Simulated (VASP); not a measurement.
# BaSiTeS2 (P4/mmm) in VASP: a series of runs

Runs on BaSiTeS2. Level: LDA. Tasks: single point, relaxation of cell and atoms.

Everything below comes from runs of VASP 6.6.1. Logs are shortened: lines on timing, memory, paths and dates and some standing lists are left out, and cuts for length are marked.

## (1) The crystal as given

The structure is tetragonal, space group P4/mmm (No. 123). The conventional cell has a = 4.763 Å, b = 4.763 Å, c = 5.184 Å, α = 90.00°, β = 90.00°, γ = 90.00°. Around Ba (site symmetry 4/mmm) lie 4 Te at 3.37 Å and 8 S at 3.52 Å. Around Si (site symmetry 4/mmm) lie 4 S at 2.38 Å and 2 Te at 2.59 Å. S (site symmetry mmm) has 2 Si at 2.38 Å as nearest neighbours. Around Te (site symmetry 4/mmm) lie 2 Si at 2.59 Å.

The cell was built by a generator and needn't be a form met in nature.

## (2) Single point, LDA

INCAR

```
SYSTEM = BaSiTeS2
PREC     = Accurate       ! precision mode
ENCUT    = 520            ! plane-wave cutoff, eV
EDIFF    = 1E-6           ! SCF threshold, eV
ISMEAR   = 0              ! smearing method
SIGMA    = 0.1            ! smearing width, eV
LREAL    = .FALSE.        ! projectors in reciprocal space
LASPH    = .TRUE.         ! aspherical terms in the spheres
NELM     = 60             ! most SCF steps
ALGO     = Normal         ! electronic algorithm
ISIF     = 2              ! what is computed and relaxed
LWAVE    = .FALSE.        ! write WAVECAR
LCHARG   = .TRUE.         ! write CHGCAR
LELF     = .TRUE.         ! ELF
LVHAR    = .TRUE.       
NBANDS   = 24             ! bands
```

KPOINTS

```
Automatic mesh
0
G
  4 4 4
  0 0 0
```

POSCAR

```
BaSiTeS2
1.0
    4.7633517495      0.0000000000      0.0000000000
    0.0000000000      4.7633517495      0.0000000000
    0.0000000000      0.0000000000      5.1844024237
Ba Si S Te
1 1 2 1
Direct
    0.0000000000      0.0000000000      0.0000000000
    0.5000000000      0.5000000000      0.5000000000
    0.5000000000      0.0000000000      0.5000000000
    0.0000000000      0.5000000000      0.5000000000
    0.5000000000      0.5000000000      0.0000000000
```

Potentials or basis: VASP PAW LDA potentials, release 64 (Ba_sv, Si, S, Te).

Started as:

```sh
cat potpaw_LDA.64/Ba_sv/POTCAR potpaw_LDA.64/Si/POTCAR potpaw_LDA.64/S/POTCAR potpaw_LDA.64/Te/POTCAR > POTCAR
mpirun -np 1 vasp_std > vasp.out
```

OUTCAR:

```text
SYSTEM = BaSiTeS2
   PREC = Accurate
   ENCUT = 520
   EDIFF = 1E-6
   ISMEAR = 0
   LREAL = .FALSE.
   LASPH = .TRUE.
   NELM = 60
   ISIF = 2

 ion  position               nearest neighbor table
   1  0.000  0.000  0.000-   5 3.37   5 3.37   5 3.37   5 3.37   4 3.52   4 3.52   4 3.52   4 3.52
                             3 3.52   3 3.52   3 3.52   3 3.52
   2  0.500  0.500  0.500-   3 2.38   4 2.38   3 2.38   4 2.38   5 2.59   5 2.59
   3  0.500  0.000  0.500-   2 2.38   2 2.38   1 3.52   1 3.52   1 3.52   1 3.52
   4  0.000  0.500  0.500-   2 2.38   2 2.38   1 3.52   1 3.52   1 3.52   1 3.52
   5  0.500  0.500  0.000-   2 2.59   2 2.59   1 3.37   1 3.37   1 3.37   1 3.37

  LATTYP: Found a simple tetragonal cell.
 ALAT       =     4.7633517495
 C/A-ratio  =     1.0883937816

  Lattice vectors:

 A1 = (   4.7633517495,   0.0000000000,   0.0000000000)
 A2 = (   0.0000000000,   4.7633517495,   0.0000000000)
 A3 = (   0.0000000000,   0.0000000000,   5.1844024237)

Analysis of symmetry for initial positions (statically):
=====================================================================
 Subroutine PRICEL returns:
 Original cell was already a primitive cell.

 Routine SETGRP: Setting up the symmetry group for a
 simple tetragonal supercell.

 Subroutine GETGRP returns: Found 16 space group operations
 (whereof 16 operations were pure point group operations)
 out of a pool of 16 trial point group operations.

The static configuration has the point symmetry D_4h.

Analysis of symmetry for dynamics (positions and initial velocities):
=====================================================================
 Subroutine PRICEL returns:
 Original cell was already a primitive cell.

 Routine SETGRP: Setting up the symmetry group for a
 simple tetragonal supercell.

 Subroutine GETGRP returns: Found 16 space group operations
 (whereof 16 operations were pure point group operations)
 out of a pool of 16 trial point group operations.

The dynamic configuration has the point symmetry D_4h.

 Subroutine INISYM returns: Found 16 space group operations
 (whereof 16 operations are pure point group operations),
 and found     1 'primitive' translations

----------------------------------------------------------------------------------------

                                     Primitive cell

  volume of cell :     117.6316

  direct lattice vectors                    reciprocal lattice vectors
     4.763351749  0.000000000  0.000000000     0.209936207  0.000000000  0.000000000
     0.000000000  4.763351749  0.000000000     0.000000000  0.209936207  0.000000000
     0.000000000  0.000000000  5.184402424     0.000000000  0.000000000  0.192886261

  length of vectors
     4.763351749  4.763351749  5.184402424     0.209936207  0.209936207  0.192886261

  position of ions in fractional coordinates (direct lattice)
     0.000000000  0.000000000  0.000000000
     0.500000000  0.500000000  0.500000000
     0.500000000  0.000000000  0.500000000
     0.000000000  0.500000000  0.500000000
     0.500000000  0.500000000  0.000000000

  ion indices of the primitive-cell ions
   primitive index   ion index
                 1           1
                 2           2
                 3           3
                 4           4
                 5           5

----------------------------------------------------------------------------------------

 KPOINTS: Automatic mesh

Automatic generation of k-mesh.
 Grid dimensions read from file:
 generate k-points for:    4    4    4

 Generating k-lattice:

  Cartesian coordinates                     Fractional coordinates (reciprocal lattice)
     0.052484052  0.000000000  0.000000000     0.250000000  0.000000000  0.000000000
     0.000000000  0.052484052  0.000000000     0.000000000  0.250000000  0.000000000
     0.000000000  0.000000000  0.048221565     0.000000000  0.000000000  0.250000000

  Length of vectors
     0.052484052  0.052484052  0.048221565

  Shift w.r.t. Gamma in fractional coordinates (k-lattice)
     0.000000000  0.000000000  0.000000000

 Subroutine IBZKPT returns following result:
 ===========================================

 Found     18 irreducible k-points:

 Following reciprocal coordinates:
            Coordinates               Weight
  0.000000  0.000000  0.000000      1.000000
  0.250000  0.000000  0.000000      4.000000
  0.500000  0.000000  0.000000      2.000000
  0.250000  0.250000  0.000000      4.000000
  0.500000  0.250000  0.000000      4.000000
  0.500000  0.500000  0.000000      1.000000
[... 10 lines left out ...]
  0.500000  0.250000  0.500000      4.000000
  0.500000  0.500000  0.500000      1.000000
   k-points           NKPTS =     18   k-points in BZ     NKDIM =     18   number of bands    NBANDS=     24
   number of dos      NEDOS =    301   number of ions     NIONS =      5
   total plane-waves  NPLWV =  51840
   dimension x,y,z NGX =    36 NGY =   36 NGZ =   40
   dimension x,y,z NGXF=    72 NGYF=   72 NGZF=   80
   ions per type =               1   1   2   1
   NGX,Y,Z   is equivalent  to a cutoff of  12.56, 12.56, 12.83 a.u.
   NGXF,Y,Z  is equivalent  to a cutoff of  25.13, 25.13, 25.65 a.u.
 SYSTEM =  BaSiTeS2
   PREC   = accura    normal or accurate (medium, high low for compatibility)
   ISTART =      0    job   : 0-new  1-cont  2-samecut
   ICHARG =      2    charge: 1-file 2-atom 10-const
   ISPIN  =      1    spin polarized calculation?
   LNONCOLLINEAR =      F non collinear calculations
   LSORBIT =      F    spin-orbit coupling
   LASPH  =      T    aspherical Exc in radial PAW
   ENCUT  =  520.0 eV  38.22 Ry    6.18 a.u.   8.86  8.86  9.64*2*pi/ulx,y,z
   NELM   =     60;   NELMIN=  2; NELMDL= -5     # of ELM steps
   EDIFF  = 0.1E-05   stopping-criterion for ELM
   LREAL  =      F    real-space projection
   EDIFFG = 0.1E-04   stopping-criterion for IOM
   NSW    =      0    number of steps for IOM
   IBRION =     -1    ionic relax: 0-MD 1-quasi-New 2-CG
   NFREE  =      0    steps in history (QN), initial steepest desc. (CG)
   ISIF   =      2    stress and relaxation
   ISYM   =      2    0-nonsym 1-usesym 2-fastsym
   POTIM  = 0.5000    time-step for ionic-motion
   TEBEG  =    0.0;   TEEND  =   0.0 temperature during run
   PSTRESS=    0.0 pullay stress
   NELECT =      32.0000    total number of electrons
   NUPDOWN=      -1.0000    fix difference up-down
   EMIN   =  10.00;   EMAX   =-10.00  energy-range for DOS
   EFERMI =   0.00;   METHOD = LEGACY
   ISMEAR =     0;   SIGMA  =   0.10  broadening in eV -4-tet -1-fermi 0-gaus
   EFERMI_NEDOS =   21; number of points for ismear=-14 and -15
   IALGO  =     38    algorithm
   IMIX   =      4    mixing-type and parameters
     AMIX     =   0.40;   BMIX     =  1.00
     AMIX_MAG =   1.60;   BMIX_MAG =  1.00
  volume/ion in A,a.u.               =      23.53       158.76
  Fermi-wavevector in a.u.,A,eV,Ry     =   1.060759  2.004544 15.309413  1.125210
  Thomas-Fermi vector in A             =   2.196152
   LORBIT       =      0    0 simple, 1 ext, 2 COOP (PROOUT), +10 PAW based schemes
   GGA     = CA    functional components
   LHFCALC =     F    Hartree Fock is set to
   AEXX    =    0.0000 exact exchange contribution
   IVDW    =     0    specifies the selected vdW correction
   LEPSILON=     F    determine dielectric tensor
   LRPA    =     F    only Hartree local field effects (RPA)
 non-spin polarized calculation
 Gauss-broadening in eV      SIGMA  =   0.10
  energy-cutoff  :      520.00
  volume of cell :      117.63
 maximum number of plane-waves:      3196
 NGX is ok and might be reduce to    36
   NGX = 17   NGY = 17   NGZ = 19

 number of electron      32.0000003 magnetization

 Free energy of the ion-electron system (eV)
  ---------------------------------------------------
  ext. energy  EPLUGINS =         0.00000000
  ---------------------------------------------------
  free energy    TOTEN  =       -25.39720584 eV

  energy without entropy =      -25.38407399  energy(sigma->0) =      -25.39063992

 E-fermi :   4.9599     XC(G=0): -10.0925

 val. band max:        4.9596120416   @ k =   0.0000   0.0000   0.0000
 cond. band min:       5.0833253518   @ k =   0.2500   0.0000   0.2500
 fundamental gap:      0.1237133102
 Fermi energy:         4.9599317291

 k-point     1 :       0.0000    0.0000    0.0000
  band No.  band energies     occupation
      1     -21.7666      2.00000
      2      -8.7336      2.00000
      3      -7.0938      2.00000
      4      -7.0938      2.00000
      5      -7.0007      2.00000
      6      -6.0884      2.00000
[... 16 lines left out ...]
     23       9.6610      0.00000
     24      11.6094      0.00000

 k-point     2 :       0.2500    0.0000    0.0000
  band No.  band energies     occupation
      1     -21.7615      2.00000
      2      -8.6502      2.00000
      3      -7.2091      2.00000
      4      -7.0610      2.00000
      5      -6.9767      2.00000
      6      -6.2907      2.00000
[... 16 lines left out ...]
     23      10.9312      0.00000
     24      11.0307      0.00000

 k-point     3 :       0.5000    0.0000    0.0000
  band No.  band energies     occupation
      1     -21.7564      2.00000
      2      -8.5914      2.00000
      3      -7.0856      2.00000
      4      -7.0275      2.00000
      5      -6.9524      2.00000
      6      -6.7009      2.00000
[... 16 lines left out ...]
     23      10.8646      0.00000
     24      11.0568      0.00000

 k-point     4 :       0.2500    0.2500    0.0000
  band No.  band energies     occupation
      1     -21.7566      2.00000
      2      -8.4779      2.00000
      3      -7.4265      2.00000
      4      -6.9564      2.00000
      5      -6.9233      2.00000
      6      -6.3071      2.00000
[... 16 lines left out ...]
     23      10.9215      0.00000
     24      11.3346      0.00000

 k-point     5 :       0.5000    0.2500    0.0000
  band No.  band energies     occupation
      1     -21.7516      2.00000
      2      -8.2911      2.00000
      3      -7.5307      2.00000
      4      -6.9357      2.00000
      5      -6.6215      2.00000
      6      -6.6203      2.00000
[... 16 lines left out ...]
     23      10.8269      0.00000
     24      11.2896      0.00000

 k-point     6 :       0.5000    0.5000    0.0000
  band No.  band energies     occupation
      1     -21.7469      2.00000
      2      -7.7402      2.00000
      3      -7.7402      2.00000
      4      -6.9189      2.00000
      5      -6.7907      2.00000
      6      -6.4465      2.00000
[... 16 lines left out ...]
     23      11.2314      0.00000
     24      11.2459      0.00000
[... 217 lines left out ...]
 k-point    15 :       0.5000    0.0000    0.5000
  band No.  band energies     occupation
      1     -21.7537      2.00000
      2      -7.7983      2.00000
      3      -7.6378      2.00000
      4      -7.6373      2.00000
      5      -7.0128      2.00000
      6      -6.3198      2.00000
[... 16 lines left out ...]
     23      11.1913      0.00000
     24      12.3799      0.00000

 k-point    16 :       0.2500    0.2500    0.5000
  band No.  band energies     occupation
      1     -21.7539      2.00000
      2      -8.1400      2.00000
      3      -7.5004      2.00000
      4      -7.1806      2.00000
      5      -6.6942      2.00000
      6      -6.5931      2.00000
[... 16 lines left out ...]
     23      10.3159      0.00000
     24      10.5008      0.00000

 k-point    17 :       0.5000    0.2500    0.5000
  band No.  band energies     occupation
      1     -21.7491      2.00000
      2      -7.5901      2.00000
      3      -7.4623      2.00000
      4      -7.3783      2.00000
      5      -7.1541      2.00000
      6      -6.5316      2.00000
[... 16 lines left out ...]
     23      10.4633      0.00000
     24      10.9616      0.00000

 k-point    18 :       0.5000    0.5000    0.5000
  band No.  band energies     occupation
      1     -21.7446      2.00000
      2      -7.2866      2.00000
      3      -7.2866      2.00000
      4      -7.0280      2.00000
      5      -7.0029      2.00000
      6      -7.0029      2.00000
[... 16 lines left out ...]
     23      10.0573      0.00000
     24      10.1394      0.00000

------------------------ aborting loop because EDIFF is reached ----------------------------------------

  FORCE on cell =-STRESS in cart. coord.  units (eV):
  Direction    XX          YY          ZZ          XY          YZ          ZX
  --------------------------------------------------------------------------------------
  -------------------------------------------------------------------------------------
  Total        0.4313201      0.4313201      0.4130948      0.0000000     -0.0000000      0.0000000
  in kB        5.8747083      5.8747083      5.6264741      0.0000000     -0.0000000      0.0000000
  external PRESSURE =       5.7919636 kB  Pullay stress =       0.0000000 kB

 VOLUME and BASIS-vectors are now :
 -----------------------------------------------------------------------------
  energy-cutoff  :      520.00
  volume of cell :      117.63
      direct lattice vectors                 reciprocal lattice vectors
     4.763351749  0.000000000  0.000000000     0.209936207  0.000000000  0.000000000
     0.000000000  4.763351749  0.000000000     0.000000000  0.209936207  0.000000000
     0.000000000  0.000000000  5.184402424     0.000000000  0.000000000  0.192886261

 POSITION                                       TOTAL-FORCE (eV/Angst)
 -----------------------------------------------------------------------------------
      0.00000      0.00000      0.00000         0.000000      0.000000      0.000000
      2.38168      2.38168      2.59220         0.000000      0.000000      0.000000
      2.38168      0.00000      2.59220         0.000000      0.000000      0.000000
      0.00000      2.38168      2.59220         0.000000      0.000000      0.000000
      2.38168      2.38168      0.00000         0.000000      0.000000      0.000000
 -----------------------------------------------------------------------------------
    total drift:                               -0.000000      0.000000      0.000000

  FREE ENERGIE OF THE ION-ELECTRON SYSTEM (eV)
  ---------------------------------------------------
  free  energy   TOTEN  =       -25.3972058436 eV

  energy  without entropy=      -25.3840739944  energy(sigma->0) =      -25.39063992
```

It took 18 s on 1 thread of Intel Xeon 6975P-C (Granite Rapids), shared host; peak memory 0.22 GiB.

What came out:

| Quantity | Value |
| --- | --- |
| Free energy | -25.3972 eV |
| Pressure | 0.6 GPa |
| Band gap on the k mesh | none (metal or under the smearing width) |

Spin-orbit coupling is left out, which matters for the levels of Ba, Te.

## (3) Relaxation of cell and atoms, LDA

This run uses another cell than the first one, of 19.28 Å³/atom, 0.819 times its volume.

INCAR

```
SYSTEM = BaSiTeS2
PREC = Accurate ; ENCUT = 600
EDIFF = 1E-6 ; ISMEAR = 0
SIGMA = 0.1 ; LREAL = .FALSE.
LASPH = .TRUE. ; NELM = 100
ALGO = Normal ; ISIF = 3
LWAVE = .FALSE. ; LCHARG = .FALSE.
IBRION = 2 ; NSW = 100
EDIFFG = -0.05
```

KPOINTS is that of step 2.

POSCAR, as its differences from that of step 2:

```diff
@@ -2,5 +2,5 @@
 1.0
-    4.7633517495      0.0000000000      0.0000000000
-    0.0000000000      4.7633517495      0.0000000000
-    0.0000000000      0.0000000000      5.1844024237
+    4.5848666700      0.0000000000      0.0000000000
+    0.0000000000      4.5848666700      0.0000000000
+    0.0000000000      0.0000000000      4.5848666700
 Ba Si S Te
```

Potentials or basis: VASP PAW LDA potentials, release 64 (Ba_sv, Si, S, Te).

Started as:

```sh
cat potpaw_LDA.64/Ba_sv/POTCAR potpaw_LDA.64/Si/POTCAR potpaw_LDA.64/S/POTCAR potpaw_LDA.64/Te/POTCAR > POTCAR
mpirun -np 1 vasp_std > vasp.out
```

Run time: 65 s. Hardware: 1 thread of Intel Xeon 6975P-C (Granite Rapids), shared host; peak memory 0.24 GiB.

Results (log left out):

| Quantity | Value |
| --- | --- |
| Free energy | -25.3969 eV |
| Relaxed volume | 23.79 Å³/atom |
| Relaxed cell | a = 4.783 Å, b = 4.783 Å, c = 5.201 Å, α = 90.00°, β = 90.00°, γ = 90.00° |
| Space group after relaxing (to 0.05 Å) | P4/mmm (No. 123) |
| Energy gained by relaxing | 320.2 meV/atom |
| Ionic steps | 5 |
| Pressure after relaxing | -0.2 GPa |
| Band gap on the k mesh | none (metal or under the smearing width) |

Stress tensor (GPa, compression positive):
```
-0.20  0.00  0.00
 0.00 -0.20  0.00
 0.00  0.00 -0.10
```

Step by step:
| step | energy change (eV) | largest force (eV/Å) | pressure (GPa) | volume (Å³) |
| --- | --- | --- | --- | --- |
| 1 | 0.0000 | 0.0000 | 22.56 | 96.38 |
| 2 | -1.0751 | 0.0000 | -7.03 | 138.80 |
| 3 | -1.5923 | 0.0000 | -0.42 | 119.43 |
| 4 | -1.5918 | 0.0000 | -0.68 | 119.93 |
| 5 | -1.6010 | 0.0000 | -0.17 | 118.97 |

Final structure:
```
CELL_PARAMETERS angstrom
4.78256 0.00000 0.00000
0.00000 4.78256 0.00000
0.00000 0.00000 5.20129
ATOMIC_POSITIONS crystal
Ba 0.00000 0.00000 0.00000
Si 0.50000 0.50000 0.50000
S 0.50000 0.00000 0.50000
S 0.00000 0.50000 0.50000
Te 0.50000 0.50000 0.00000
```

Levels at points of the mesh, in eV from the Fermi level:
```csv
k point,band 12,band 13,band 14,band 15,band 16,band 17,band 18,band 19,band 20
"(0.00, 0.00, 0.00)",-1.12,-0.63,-0.63,-0.09,-0.09,0.00,1.98,3.03,3.03
"(0.50, 0.00, 0.00)",-1.92,-1.85,-1.56,-1.08,-0.75,1.23,2.76,4.10,4.83
"(0.00, 0.00, 0.50)",-1.89,-1.17,-1.17,-0.75,-0.75,1.34,2.06,3.75,4.00
"(0.50, 0.50, 0.00)",-2.39,-1.38,-1.24,-1.24,0.58,2.64,2.76,2.76,4.71
"(0.00, 0.50, 0.50)",-1.92,-1.65,-1.53,-0.97,0.36,2.25,2.35,2.99,4.47
"(0.50, 0.50, 0.50)",-1.37,-0.73,0.67,0.79,0.79,1.72,2.36,2.36,4.05
```

Caveat: the volume moved by over 15 % at a fixed basis, so the end points are rough; the relaxation stopped at a loose force limit of 0.05 eV/Å, so its end isn't a converged minimum. Spin-orbit coupling is left out, which matters for the levels of Ba, Te.
